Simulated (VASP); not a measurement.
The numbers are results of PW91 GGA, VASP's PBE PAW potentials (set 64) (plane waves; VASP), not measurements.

VASP input:

**INCAR**
```
ALGO=Normal
EDIFF=1E-6
EDIFFG=-0.02
ENCUT=520
GGA=91
IBRION=2
ISIF=3
ISMEAR=1
LASPH=.True.
LCHARG=.False.
LMAXMIX=6
LREAL=.False.
LWAVE=.False.
NELM=100
NSW=60
PREC=Accurate
SIGMA=0.1
SYSTEM=IrO2
```

**POSCAR**
```
IrO2
1
    4.5472708544     0.0000000000     0.0000000000
    0.0000000000     4.5472708544     0.0000000000
    0.0000000000     0.0000000000     3.1913239969
Ir O
2 4
Direct
  0.0000000000   1.0000000000   0.0000000000
  0.5000000000   0.5000000000   0.5000000000
  0.3082941995   0.3082941995   0.0000000000
  0.8082941995   0.1917058005   0.5000000000
  0.1917058005   0.8082941995   0.5000000000
  0.6917058005   0.6917058005   0.0000000000
```

### KPOINTS
```
Automatic mesh
0
Gamma
6 6 9
0 0 0
```

POTCAR, in this order: Ir O (PBE.64 set). Program: vasp_std.

What VASP printed:

**OSZICAR**
```
       N       E                     dE             d eps       ncg     rms          rms(c)
DAV:   1     0.481666353151E+03    0.48167E+03   -0.21529E+04  2500   0.167E+03
DAV:   2     0.129715980992E+02   -0.46869E+03   -0.45868E+03  2540   0.479E+02
DAV:   3    -0.486311929912E+02   -0.61603E+02   -0.60344E+02  3811   0.165E+02
DAV:   4    -0.510263509525E+02   -0.23952E+01   -0.23745E+01  3087   0.321E+01
DAV:   5    -0.511013352564E+02   -0.74984E-01   -0.74855E-01  3437   0.593E+00    0.476E+01
DAV:   6    -0.434650961554E+02    0.76362E+01   -0.57722E+01  3748   0.659E+01    0.214E+01
DAV:   7    -0.426162691509E+02    0.84883E+00   -0.73269E+00  3807   0.319E+01    0.142E+01
DAV:   8    -0.425038959789E+02    0.11237E+00   -0.75368E-01  3892   0.954E+00    0.114E+00
DAV:   9    -0.424989878572E+02    0.49081E-02   -0.31578E-02  3119   0.144E+00    0.587E-01
DAV:  10    -0.424959731708E+02    0.30147E-02   -0.94224E-03  3627   0.115E+00    0.150E-01
DAV:  11    -0.424958031317E+02    0.17004E-03   -0.16355E-03  3007   0.275E-01    0.588E-02
DAV:  12    -0.424958142498E+02   -0.11118E-04   -0.62974E-05  3328   0.964E-02    0.273E-02
DAV:  13    -0.424958138945E+02    0.35525E-06   -0.14620E-05  3046   0.279E-02    0.514E-03
DAV:  14    -0.424958139021E+02   -0.75306E-08   -0.52697E-07  1735   0.618E-03
   1 F= -.42495814E+02 E0= -.42496195E+02  d E =-.424958E+02
```

OUTCAR:
```
------------------------ aborting loop because EDIFF is reached ----------------------------------------
  FORCE on cell =-STRESS in cart. coord.  units (eV):
  Direction    XX          YY          ZZ          XY          YZ          ZX
  --------------------------------------------------------------------------------------
  Total       -0.0743649     -0.0743649      0.0798089      0.0000000      0.0000000      0.0000000
  in kB       -1.8055352     -1.8055352      1.9377138      0.0000000      0.0000000      0.0000000
  external PRESSURE =      -0.5577856 kB  Pullay stress =       0.0000000 kB
  volume of cell :       65.99
      direct lattice vectors                 reciprocal lattice vectors
     4.547270854  0.000000000  0.000000000     0.219912126  0.000000000  0.000000000
     0.000000000  4.547270854  0.000000000     0.000000000  0.219912126  0.000000000
     0.000000000  0.000000000  3.191323997     0.000000000  0.000000000  0.313349569
  FREE ENERGIE OF THE ION-ELECTRON SYSTEM (eV)
  ---------------------------------------------------
  free  energy   TOTEN  =       -42.4958139021 eV

  energy  without entropy=      -42.4969568817  energy(sigma->0) =      -42.49619490

 reached required accuracy - stopping structural energy minimisation
```
(Selected blocks of OUTCAR.)

**OUTCAR**
```
 val. band max:        5.6608483256   @ k =   0.3333   0.3333   0.2222

 cond. band min:       5.6936981356   @ k =   0.5000   0.3333   0.1111


 Fermi energy:         5.6921386047

 k-point     1 :       0.0000    0.0000    0.0000
  band No.  band energies     occupation
      1     -15.1612      2.00000
      2     -14.0104      2.00000
      3     -13.0223      2.00000
      4     -13.0223      2.00000
      5      -3.7920      2.00000
      6      -3.5526      2.00000
      7      -1.9877      2.00000
      8      -1.9877      2.00000
      9      -1.8487      2.00000
     10       0.7438      2.00000
     11       0.9952      2.00000
     12       0.9952      2.00000
     13       2.2670      2.00000
     14       2.9277      2.00000
     15       2.9277      2.00000
     16       3.2042      2.00000
     17       3.3714      2.00000
     18       3.3714      2.00000
     19       3.4292      2.00000
     20       3.5307      2.00000
     21       3.5845      2.00000
     22       6.3501     -0.00000
     23       6.8860     -0.00000
     24       9.7018      0.00000
     25       9.7836      0.00000

 k-point     2 :       0.1667    0.0000    0.0000
  band No.  band energies     occupation
      1     -15.0589      2.00000
      2     -14.0011      2.00000
      3     -13.1499      2.00000
      4     -13.0805      2.00000
      5      -3.5270      2.00000
      6      -3.3504      2.00000
      7      -1.9656      2.00000
      8      -1.9538      2.00000
      9      -1.6678      2.00000
     10       0.5635      2.00000
     11       0.6430      2.00000
     12       0.6496      2.00000
     13       1.8065      2.00000
     14       2.1422      2.00000
     15       2.6193      2.00000
     16       3.3976      2.00000
     17       3.4998      2.00000
     18       3.6102      2.00000
     19       3.8106      2.00000
     20       3.9040      2.00000
     21       3.9486      2.00000
     22       6.6508     -0.00000
     23       6.8435     -0.00000
...
```

Unless said otherwise, spin-orbit coupling is left out, though it shifts the bands of the heavy elements here.

The compound is IrO2 in the rutile structure. It was relaxed first. The start is the result of an earlier pass.
